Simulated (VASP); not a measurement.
# BaFeO3 (I4/mmm) in VASP: relaxation of cell and atoms with PBE

Aim: the relaxation of cell and atoms of BaFeO3 with PBE.

Program: VASP 6.6.1. These are calculated values, not measurements. Logs are shortened: lines on timing, memory, paths and dates and some standing lists are left out, and cuts for length are marked.

## Step 1: The structure

Symmetry: I4/mmm, No. 139, tetragonal system. Conventional cell: a = 5.590 Å, b = 5.590 Å, c = 8.346 Å, α = 90.00°, β = 90.00°, γ = 90.00°. Ba (site symmetry -4m2) has 12 O at 2.81 to 2.88 Å as nearest neighbours. Around Fe (site symmetry 4/mmm) lie 4 O at 1.89 Å. Fe (site symmetry 4/mmm) has 6 O at 1.82 to 2.07 Å as nearest neighbours. O (site symmetry 4mm) is surrounded by 1 Fe at 1.82 Å. O (site symmetry m2m) is surrounded by 2 Fe at 1.89 to 2.07 Å.

The cell was built by a generator and needn't be a form met in nature.

## Step 2: Relaxation of cell and atoms, PBE, collinear spin, ferromagnetic start

Contents of INCAR:

```
PREC = Accurate
ENCUT = 520
EDIFF = 1E-6
ISMEAR = 0
SIGMA = 0.1
LREAL = F
LASPH = T
NELM = 120
ALGO = Normal
ISIF = 3
LWAVE = F
LCHARG = F
ISPIN = 2
MAGMOM = 0 0 3 3 0 0 0 0 0 0
LORBIT = 11
LMAXMIX = 4
GGA = PE
IBRION = 2
NSW = 90
EDIFFG = -0.01
KPAR = 4
```

Contents of KPOINTS:

```
regular mesh
0
Gamma
  8 8 8
```

Contents of POSCAR:

```
BaFeO3
1.0
   -2.7950000000      2.7950000000      4.1730000000
    2.7950000000     -2.7950000000      4.1730000000
    2.7950000000      2.7950000000     -4.1730000000
Ba Fe O
2 2 6
Direct
    0.2500000000      0.7500000000      0.5000000000
    0.7500000000      0.2500000000      0.5000000000
    0.0000000000      0.0000000000      0.0000000000
    0.5000000000      0.5000000000      0.0000000000
    0.2815720100      0.2815720100      0.0000000000
    0.2384615400      0.7615384600      0.0000000000
    0.7184279900      0.7184279900      0.0000000000
    0.2384615400      0.2384615400      0.4769230800
    0.7615384600      0.2384615400      0.0000000000
    0.7615384600      0.7615384600      0.5230769200
```

Potentials or basis: VASP PAW PBE potentials, release 64 (Ba_sv, Fe, O).

Command:

```sh
> cat potpaw_PBE.64/Ba_sv/POTCAR potpaw_PBE.64/Fe/POTCAR potpaw_PBE.64/O/POTCAR > POTCAR
> mpirun -np 4 vasp_std > vasp.out
```

OUTCAR:

```text
PREC = Accurate
   ENCUT = 520
   EDIFF = 1E-6
   ISMEAR = 0
   LREAL = F
   LASPH = T
   NELM = 120
   ISIF = 3
   ISPIN = 2
   LORBIT = 11
   GGA = PE
   IBRION = 2
   NSW = 90
   EDIFFG = -0.01

 ion  position               nearest neighbor table
   1  0.250  0.750  0.500-   5 2.81   7 2.81   5 2.81   7 2.81   8 2.88  10 2.88   6 2.88   9 2.88
                             9 2.88   6 2.88  10 2.88   8 2.88   4 3.49   4 3.49   3 3.49   3 3.49
   2  0.750  0.250  0.500-   5 2.81   7 2.81   5 2.81   7 2.81  10 2.88   8 2.88   9 2.88   9 2.88
                             6 2.88   6 2.88  10 2.88   8 2.88   4 3.49   4 3.49   3 3.49   4 3.49
   3  0.000  0.000  0.000-   8 1.89  10 1.89   9 1.89   6 1.89   7 2.35   5 2.35   1 3.49   2 3.49
                             2 3.49   1 3.49   1 3.49   2 3.49   2 3.49   1 3.49
   4  0.500  0.500  0.000-   5 1.82   7 1.82   6 2.07   9 2.07  10 2.07   8 2.07   1 3.49   1 3.49
                             2 3.49   1 3.49   2 3.49   2 3.49   1 3.49   2 3.49
   5  0.282  0.282  0.000-   4 1.82   3 2.35   1 2.81   2 2.81   1 2.81   2 2.81
   6  0.238  0.762  0.000-   3 1.89   4 2.07   2 2.88   1 2.88   1 2.88   2 2.88
   7  0.718  0.718  0.000-   4 1.82   3 2.35   1 2.81   2 2.81   1 2.81   2 2.81
   8  0.238  0.238  0.477-   3 1.89   4 2.07   2 2.88   1 2.88   2 2.88   1 2.88
   9  0.762  0.238  0.000-   3 1.89   4 2.07   1 2.88   2 2.88   2 2.88   1 2.88
  10  0.762  0.762  0.523-   3 1.89   4 2.07   2 2.88   1 2.88   1 2.88   2 2.88

  LATTYP: Found a body centered tetragonal cell.
 ALAT       =     5.5900000000
 C/A-ratio  =     1.4930232558

  Lattice vectors:

 A1 = (  -2.7950000000,   2.7950000000,   4.1730000000)
 A2 = (   2.7950000000,  -2.7950000000,   4.1730000000)
 A3 = (   2.7950000000,   2.7950000000,  -4.1730000000)

Analysis of symmetry for initial positions (statically):
=====================================================================
 Subroutine PRICEL returns:
 Original cell was already a primitive cell.

 Routine SETGRP: Setting up the symmetry group for a
 body centered tetragonal supercell.

 Subroutine GETGRP returns: Found 16 space group operations
 (whereof 16 operations were pure point group operations)
 out of a pool of 16 trial point group operations.

The static configuration has the point symmetry D_4h.

Analysis of symmetry for dynamics (positions and initial velocities):
=====================================================================
 Subroutine PRICEL returns:
 Original cell was already a primitive cell.

 Routine SETGRP: Setting up the symmetry group for a
 body centered tetragonal supercell.

 Subroutine GETGRP returns: Found 16 space group operations
 (whereof 16 operations were pure point group operations)
 out of a pool of 16 trial point group operations.

The dynamic configuration has the point symmetry D_4h.

Analysis of structural, dynamic, and magnetic symmetry:
=====================================================================
 Subroutine PRICEL returns:
 Original cell was already a primitive cell.

 Routine SETGRP: Setting up the symmetry group for a
 body centered tetragonal supercell.

 Subroutine GETGRP returns: Found 16 space group operations
 (whereof 16 operations were pure point group operations)
 out of a pool of 16 trial point group operations.

The overall configuration has the point symmetry D_4h.

 Subroutine INISYM returns: Found 16 space group operations
 (whereof 16 operations are pure point group operations),
 and found     1 'primitive' translations

----------------------------------------------------------------------------------------

                                     Primitive cell

  volume of cell :     130.3983

  direct lattice vectors                    reciprocal lattice vectors
    -2.795000000  2.795000000  4.173000000     0.000000000  0.178890877  0.119817877
     2.795000000 -2.795000000  4.173000000     0.178890877  0.000000000  0.119817877
     2.795000000  2.795000000 -4.173000000     0.178890877  0.178890877  0.000000000

  length of vectors
     5.747867344  5.747867344  5.747867344     0.215309706  0.215309706  0.252989904

  position of ions in fractional coordinates (direct lattice)
     0.250000000  0.750000000  0.500000000
     0.750000000  0.250000000  0.500000000
     0.000000000  0.000000000  0.000000000
     0.500000000  0.500000000  0.000000000
     0.281572010  0.281572010  0.000000000
[... 82 lines left out ...]
   ISTART =      0    job   : 0-new  1-cont  2-samecut
   ICHARG =      2    charge: 1-file 2-atom 10-const
   ISPIN  =      2    spin polarized calculation?
   LNONCOLLINEAR =      F non collinear calculations
   LSORBIT =      F    spin-orbit coupling
   LASPH  =      T    aspherical Exc in radial PAW
   ENCUT  =  520.0 eV  38.22 Ry    6.18 a.u.  10.69 10.69 10.69*2*pi/ulx,y,z
   NELM   =    120;   NELMIN=  2; NELMDL= -5     # of ELM steps
   EDIFF  = 0.1E-05   stopping-criterion for ELM
   LREAL  =      F    real-space projection
   EDIFFG = -.1E-01   stopping-criterion for IOM
   NSW    =     90    number of steps for IOM
   IBRION =      2    ionic relax: 0-MD 1-quasi-New 2-CG
   NFREE  =      1    steps in history (QN), initial steepest desc. (CG)
   ISIF   =      3    stress and relaxation
   ISYM   =      2    0-nonsym 1-usesym 2-fastsym
   POTIM  = 0.5000    time-step for ionic-motion
   TEBEG  =    0.0;   TEEND  =   0.0 temperature during run
   PSTRESS=    0.0 pullay stress
   NELECT =      72.0000    total number of electrons
   NUPDOWN=      -1.0000    fix difference up-down
   EMIN   =  10.00;   EMAX   =-10.00  energy-range for DOS
   EFERMI =   0.00;   METHOD = LEGACY
   ISMEAR =     0;   SIGMA  =   0.10  broadening in eV -4-tet -1-fermi 0-gaus
   EFERMI_NEDOS =   21; number of points for ismear=-14 and -15
   IALGO  =     38    algorithm
   IMIX   =      4    mixing-type and parameters
     AMIX     =   0.40;   BMIX     =  1.00
     AMIX_MAG =   1.60;   BMIX_MAG =  1.00
  volume/ion in A,a.u.               =      13.04        88.00
  Fermi-wavevector in a.u.,A,eV,Ry     =   1.343059  2.538013 24.542280  1.803807
  Thomas-Fermi vector in A             =   2.471163
   LORBIT       =     11    0 simple, 1 ext, 2 COOP (PROOUT), +10 PAW based schemes
   GGA     = PE    functional components
   LHFCALC =     F    Hartree Fock is set to
   AEXX    =    0.0000 exact exchange contribution
   IVDW    =     0    specifies the selected vdW correction
   LEPSILON=     F    determine dielectric tensor
   LRPA    =     F    only Hartree local field effects (RPA)
 conjugate gradient relaxation of ions
 spin polarized calculation
 Gauss-broadening in eV      SIGMA  =   0.10
  energy-cutoff  :      520.00
  volume of cell :      130.40
 maximum number of plane-waves:      3551
 NGX is ok and might be reduce to    48
   NGX = 21   NGY = 21   NGZ = 21

--------------------------------------- Ionic step        1  -------------------------------------------

 number of electron      71.9999985 magnetization       7.9162336

 Free energy of the ion-electron system (eV)
  ---------------------------------------------------
  ext. energy  EPLUGINS =         0.00000000
  ---------------------------------------------------
  free energy    TOTEN  =       -68.88032687 eV

  energy without entropy =      -68.87160732  energy(sigma->0) =      -68.87596710

------------------------ aborting loop because EDIFF is reached ----------------------------------------

  FORCE on cell =-STRESS in cart. coord.  units (eV):
  Direction    XX          YY          ZZ          XY          YZ          ZX
  --------------------------------------------------------------------------------------
  -------------------------------------------------------------------------------------
  Total        0.0822893      0.0822893     -0.8468068      0.0000000     -0.0000000      0.0000000
  in kB        1.0110716      1.0110716    -10.4045413      0.0000000     -0.0000000      0.0000000
  external PRESSURE =      -2.7941327 kB  Pullay stress =       0.0000000 kB
[... 113 lines left out ...]
  FREE ENERGIE OF THE ION-ELECTRON SYSTEM (eV)
  ---------------------------------------------------
  free  energy   TOTEN  =       -68.8844676428 eV

  energy  without entropy=      -68.8761612622  energy(sigma->0) =      -68.88031445

[... ionic steps 4 to 17 ...]

--------------------------------------- Ionic step       18  -------------------------------------------

 number of electron      71.9999996 magnetization       7.8696230

------------------------ aborting loop because EDIFF is reached ----------------------------------------
[... 83 lines left out ...]
--------------------------------------- Ionic step       20  -------------------------------------------

 number of electron      71.9999996 magnetization       7.8695411

 Free energy of the ion-electron system (eV)
  ---------------------------------------------------
  ext. energy  EPLUGINS =         0.00000000
  ---------------------------------------------------
  free energy    TOTEN  =       -68.89063584 eV

  energy without entropy =      -68.88263160  energy(sigma->0) =      -68.88663372

 E-fermi :   2.9525     XC(G=0): -11.0912

 val. band max:        2.9518403666   @ k =   0.5000   0.3750   0.0000
 cond. band min:       2.9692445759   @ k =   0.2500   0.1250   0.1250
 fundamental gap:      0.0174042093
 Fermi energy:         2.9525214089

 spin component 1

 k-point     1 :       0.0000    0.0000    0.0000
  band No.  band energies     occupation
      1     -22.2795      1.00000
      2     -22.0166      1.00000
      3     -14.9671      1.00000
      4     -14.1168      1.00000
      5     -14.0647      1.00000
      6     -14.0647      1.00000
[... 1165 lines left out ...]
     45      10.6054      0.00000
     46      10.6106      0.00000

 [... further k-points ...]

 spin component 2

 k-point     1 :       0.0000    0.0000    0.0000
  band No.  band energies     occupation
      1     -22.2613      1.00000
      2     -22.0062      1.00000
      3     -14.5943      1.00000
      4     -13.6928      1.00000
      5     -13.6920      1.00000
      6     -13.6920      1.00000
[... 1204 lines left out ...]
  FREE ENERGIE OF THE ION-ELECTRON SYSTEM (eV)
  ---------------------------------------------------
  free  energy   TOTEN  =       -68.8906358397 eV

  energy  without entropy=      -68.8826316038  energy(sigma->0) =      -68.88663372

 reached required accuracy - stopping structural energy minimisation

 total charge

# of ion       s       p       d       tot
------------------------------------------
    1        2.006   5.647   0.306   7.958
    2        2.006   5.647   0.306   7.958
    3        0.395   0.597   5.962   6.955
    4        0.388   0.614   5.962   6.964
    5        1.572   3.392   0.000   4.963
    6        1.568   3.390   0.000   4.959
    7        1.572   3.392   0.000   4.963
    8        1.568   3.390   0.000   4.959
    9        1.568   3.390   0.000   4.959
   10        1.568   3.390   0.000   4.959
--------------------------------------------------
tot         14.211  32.851  12.536  59.597

 magnetization (x)

# of ion       s       p       d       tot
------------------------------------------
    1        0.001   0.009   0.006   0.017
    2        0.001   0.009   0.006   0.017
    3        0.033   0.017   3.074   3.123
    4        0.019   0.020   2.978   3.017
    5        0.010   0.222   0.000   0.232
    6        0.010   0.192   0.000   0.202
    7        0.010   0.222   0.000   0.232
    8        0.010   0.192   0.000   0.202
    9        0.010   0.192   0.000   0.202
   10        0.010   0.192   0.000   0.202
--------------------------------------------------
tot          0.115   1.268   6.065   7.447
```

Wall time 27 min (4 MPI ranks of Intel Xeon 6975P-C (Granite Rapids), shared host); peak memory 0.81 GiB.

What came out:

```yaml
Free_energy: -68.8906 eV
Relaxed_volume: 12.91 Å³/atom
Relaxed_cell: a = 5.705 Å, b = 5.705 Å, c = 5.705 Å, α = 121.09°, β = 121.09°, γ = 88.12°
Space_group_after_relaxing_to_0.05_Å: I4/mmm (No. 139)
Energy_gained_by_relaxing: 1.0 meV/atom
Ionic_steps: 20
Pressure_after_relaxing: 0.0 GPa
Largest_force_after_relaxing: 0.008 eV/Å
Band_gap_on_the_k_mesh: none (metal or under the smearing width)
Net_moment: 7.87 μB per cell
Site_moments: Ba +0.02; Fe +3.12, +3.02; O +0.23, +0.20 μB
Valence_electrons_inside_the_program's_atomic_spheres: Ba 7.96; Fe 6.96; O 4.96
```

Forces on the atoms (eV/Å):
```
Ba   0.000  0.000  0.000
Ba   0.000  0.000  0.000
Fe   0.000  0.000  0.000
Fe   0.000  0.000  0.000
O    0.000  0.000 -0.008
O   -0.002  0.002  0.000
O    0.000  0.000  0.008
O    0.002  0.002  0.000
O    0.002 -0.002  0.000
O   -0.002 -0.002  0.000
```

Step by step:
```csv
step,energy change (eV),largest force (eV/Å),pressure (GPa),volume (Å³)
1,0.0000,0.0599,-0.28,130.40
2,-0.0030,0.1312,0.05,129.97
3,-0.0041,0.2006,0.38,129.56
4,-0.0060,0.1654,0.25,129.57
5,-0.0092,0.0715,-0.19,129.60
6,-0.0095,0.0344,-0.34,129.61
7,-0.0102,0.0136,-0.09,129.26
8,-0.0102,0.0153,-0.04,129.16
9,-0.0101,0.0282,0.14,128.94
10,-0.0102,0.0186,0.05,129.10
11,-0.0102,0.0167,0.00,129.13
12,-0.0102,0.0177,-0.04,129.12
13,-0.0103,0.0135,0.05,129.08
14,-0.0103,0.0111,0.05,129.05
15,-0.0103,0.0168,0.07,128.98
16,-0.0103,0.0146,0.06,129.02
17,-0.0103,0.0127,0.14,129.03
18,-0.0103,0.0116,0.12,129.04
19,-0.0103,0.0117,0.08,129.04
20,-0.0103,0.0076,-0.01,129.07
```

Final structure:
```yaml
crystal:
  lattice:
    - [-2.80540, 2.80540, 4.09998]
    - [2.80540, -2.80540, 4.09998]
    - [2.80540, 2.80540, -4.09998]
  atoms:
    - { symbol: Ba, position: [0.25000, 0.75000, 0.50000] }
    - { symbol: Ba, position: [0.75000, 0.25000, 0.50000] }
    - { symbol: Fe, position: [0.00000, 0.00000, 0.00000] }
    - { symbol: Fe, position: [0.50000, 0.50000, 0.00000] }
    - { symbol: O, position: [0.27689, 0.27689, 0.00000] }
    - { symbol: O, position: [0.23880, 0.76120, 0.00000] }
    - { symbol: O, position: [0.72311, 0.72311, 0.00000] }
    - { symbol: O, position: [0.23880, 0.23880, 0.47759] }
    - { symbol: O, position: [0.76120, 0.23880, 0.00000] }
    - { symbol: O, position: [0.76120, 0.76120, 0.52241] }
```

Caveat: semilocal functionals often make such compounds metallic where correlation or magnetic order opens a gap, which also shifts bond lengths; only a ferromagnetic start was run, and an antiferromagnetic order may lie lower in energy. With open d or f shells a metallic result of PBE can be an artefact of self-interaction; +U or a hybrid may open a gap.
